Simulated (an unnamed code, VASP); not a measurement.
# Cross-check of Ti12Al10O39 (partly crystallised 71TiO2-29Al2O3 (mol %)) between VASP and the unnamed code, part 2 of 2

One calculation is typed for both programs; each brings its own data sets. How far apart do they land? Of the first pair: The structure shown is the start of the unnamed-code relaxation below; VASP solves that cell, so the two are compared at the walk's first step.

VASP 6.6.1 and the unnamed code.

So far. Step 3 (VASP: single point, r2SCAN, start cell, pair 1): The run ends at a pressure of 4.26 GPa, with forces up to 2.4 eV/Å.

**6. VASP: single point, r2SCAN, relaxed atoms in a fixed cell, pair 2**

Level of this step: r2SCAN, no spin polarisation; plane waves and PAW (Ti_sv, Al, O) (VASP).

The same cell, functional and mesh now go to VASP, with its own data sets.

The input, INCAR:

```
SYSTEM = Ti12Al10O39
PREC = Accurate
ENCUT = 580
EDIFF = 1E-06
NELM = 120
ISMEAR = 0
SIGMA = 0.01
LREAL = Auto
ALGO = Normal
METAGGA = R2SCAN
LASPH = .TRUE.
NBANDS = 493
LORBIT = 11
LWAVE = .FALSE.
LCHARG = .FALSE.
ISIF = 2
GGA_COMPAT = .FALSE.
EFERMI = MIDGAP
LMIXTAU = .TRUE.
```

The input, POSCAR:

```
Ti12Al10O39
1.0
   11.1912200000      0.0000000000      0.0000000000
    0.0000000000     11.1912200000      0.0000000000
    0.0000000000      0.0000000000     11.1912200000
Ti Al O
24 20 78
Direct
    0.6425900000      0.2548000000      0.0267500000
    0.0109600000      0.9021800000      0.3551000000
    0.5954700000      0.3016900000      0.3157100000
    0.8344400000      0.4872700000      0.6329600000
    0.7626600000      0.0657500000      0.3745600000
    0.1342300000      0.8550100000      0.8298000000
    0.3923000000      0.8861600000      0.4895300000
    0.2584100000      0.5935300000      0.8667600000
    0.9500000000      0.2892100000      0.1065200000
    0.3400600000      0.6443000000      0.1611000000
    0.0150000000      0.1477100000      0.8735800000
    0.1007300000      0.7837300000      0.1374900000
    0.1275500000      0.4201800000      0.5253000000
    0.4637200000      0.8989700000      0.8363100000
    0.3229500000      0.1797400000      0.9104100000
    0.7956300000      0.9576900000      0.8531200000
    0.1107900000      0.1249900000      0.5655100000
    0.5884100000      0.2793600000      0.6307500000
    0.8229000000      0.1641600000      0.6688900000
    0.5899200000      0.6692600000      0.6709100000
    0.8948300000      0.8197100000      0.6351200000
    0.9830800000      0.4719300000      0.9047400000
    0.6124400000      0.6065200000      0.0658500000
    0.4151000000      0.5513000000      0.4337400000
    0.8769400000      0.3179900000      0.4026000000
    0.8184700000      0.8812700000      0.1507000000
    0.8546800000      0.6655800000      0.4396300000
    0.3495100000      0.3800300000      0.6727700000
    0.7853800000      0.6690700000      0.8681400000
    0.1197300000      0.6029100000      0.3424200000
[... 86 atom lines left out ...]
    0.1022400000      0.7858000000      0.9752100000
    0.2029200000      0.1361500000      0.2609400000
    0.0629300000      0.0099600000      0.4590000000
    0.5412300000      0.4847900000      0.3453800000
    0.4987300000      0.7495100000      0.7788400000
    0.0275500000      0.9839400000      0.8499800000
```

The input, KPOINTS:

```
Automatic mesh
0
Gamma
1 1 1
0 0 0
```

PAW data sets: Ti_sv, Al and O (PBE family, release 64).

Command:

```bash
$ export OMP_NUM_THREADS=3
$ mpirun -np 1 vasp_gam
```

Output:

```text
[banner, memory and clock lines left out]
running    1 mpi-ranks, on    1 nodes
[...]
Offloading initialized ...    1 GPUs detected
[...]
[... a notice as in an earlier step ...]

 LDA part: xc-table for (None), standard interpolation
 POSCAR, INCAR and KPOINTS ok, starting setup
[...]
entering main loop
       N       E                     dE             d eps       ncg     rms          rms(c)
DAV:   1     0.150245944359E+05    0.15025E+05   -0.48553E+05   994   0.214E+03
DAV:   2     0.195733084204E+04   -0.13067E+05   -0.12412E+05   986   0.633E+02
DAV:   3    -0.139428179693E+04   -0.33516E+04   -0.31489E+04  1146   0.282E+02
DAV:   4    -0.177051253115E+04   -0.37623E+03   -0.37449E+03  1332   0.104E+02
[...]
DAV:  19    -0.130011921529E+04   -0.28322E-05   -0.55907E-06   988   0.537E-03    0.427E-03
DAV:  20    -0.130011921770E+04   -0.24117E-05   -0.90008E-07   604   0.292E-03    0.207E-03
DAV:  21    -0.130011921775E+04   -0.53435E-07   -0.86850E-07   580   0.224E-03
   1 F= -.13001192E+04 E0= -.13001192E+04  d E =0.000000E+00
```

From OUTCAR (step 6):

```text
  Total       -7.5742154     -0.8604681     -9.2139069      9.4145414    -12.0543238     -2.3551510
  in kB       -8.6579672     -0.9835876    -10.5322729     10.7616150    -13.7791090     -2.6921363
  external PRESSURE =      -6.7246092 kB  Pullay stress =       0.0000000 kB

 POSITION                                       TOTAL-FORCE (eV/Angst)
 -----------------------------------------------------------------------------------
      7.19137      2.85152      0.29937         0.026820      0.043000      0.031252
      0.12266     10.09649      3.97400        -0.046021      0.042996     -0.107843
      6.66404      3.37628      3.53318        -0.076897      0.113489     -0.073061
      9.33840      5.45315      7.08359        -0.026264      0.001015      0.012711
      8.53510      0.73582      4.19178         0.048461     -0.023164      0.008228
      1.50220      9.56861      9.28647        -0.107162      0.014410     -0.086866
[...]
6.95646      1.11509      0.46902        -0.016536     -0.134972      0.016014
      8.01056      7.82378      4.02929         0.010961     -0.014909      0.014740
      3.05811      9.03322      1.73408         0.016646      0.056128     -0.008134
     11.11590      1.87106      7.57780         0.032512      0.020505      0.044330
      9.06858     10.51762      0.08841         0.005726     -0.027869      0.188347
      0.80655     10.53721      2.10731        -0.004762      0.126465     -0.001308
      6.10347      5.69342     10.76416        -0.069276     -0.098824     -0.104018
[...]
-----------------------------------------------------------------------------------
    total drift:                                0.007098     -0.021241     -0.021737

  FREE ENERGIE OF THE ION-ELECTRON SYSTEM (eV)
  ---------------------------------------------------
  free  energy   TOTEN  =     -1300.1192177548 eV

  energy  without entropy=    -1300.1192177548  energy(sigma->0) =    -1300.11921775

[... 2 parts as in an earlier step ...]

[... 1 further part left out ...]
[key lines of the parts left out:]
E-fermi :   4.4831
```

The run ends at a pressure of -0.67 GPa, with forces up to 0.22 eV/Å.

**7. Comparison**

Both answers:

```tsv
quantity	unnamed code	VASP	difference
gap on the k mesh (eV)	2.869	2.880	-0.012
```

Forces on 7 of the 122 atoms, those with the largest forces and the largest differences (eV/Å; atoms numbered as in POSCAR):

```tsv
atom	unnamed code x, y, z	VASP x, y, z
Ti11	0.006, -0.012, -0.001	-0.195, 0.027, -0.032
O49	-0.021, 0.003, -0.004	0.060, -0.056, 0.202
O74	0.006, -0.002, -0.001	0.125, -0.115, -0.097
O79	-0.008, -0.004, 0.019	0.006, -0.028, 0.188
O85	-0.009, -0.003, -0.010	-0.052, 0.048, -0.170
O100	-0.017, -0.010, 0.012	-0.095, -0.116, 0.109
O101	0.015, 0.013, 0.003	0.110, 0.146, -0.048
```

The forces differ by 57 meV/Å r.m.s., where the r.m.s. force is 0.011 eV/Å in the unnamed code and 0.058 eV/Å in VASP: the atoms lie near their places of rest in the unnamed code, so a percentage would say little (all taken over all components). A gap on the mesh is an upper bound, since the band edges may lie between its points.

**8. Summary of results**

| Property | Result |
| --- | --- |
| r.m.s. force difference (single point, r2SCAN, start cell, pair 1) | 7.6 % of the r.m.s. force |
| r.m.s. force difference (single point, r2SCAN, relaxed atoms in a fixed cell, pair 2) | 57 meV/Å |

What this shows: The r.m.s. force difference is 57 meV/Å (single point, r2SCAN, relaxed atoms in a fixed cell, pair 2), beyond the 12 meV/Å picked in this series as the mark of a large difference. What causes the difference of the single point, r2SCAN, start cell, pair 1 pair stays open here. What causes the difference of the single point, r2SCAN, relaxed atoms in a fixed cell, pair 2 pair stays open here. Such differences can come from data sets, numerical settings and the points named under the comparisons, not from the functional's error against experiment.

[Lines on the potential files, build, host, timing and source positions are cut from VASP's logs without a mark.]

[Logs are printed without paths, hosts, clocks, repeated set-up lines and the standing remarks that a program may print on its own settings, such as how far it seeks lower states.]

[Hosts, paths, dates, database ids (printed as entryN), source tags and the programs' standing remarks are cut or masked in the printed files.]

[VASP runs that did not converge can be left out without a line of their own.]
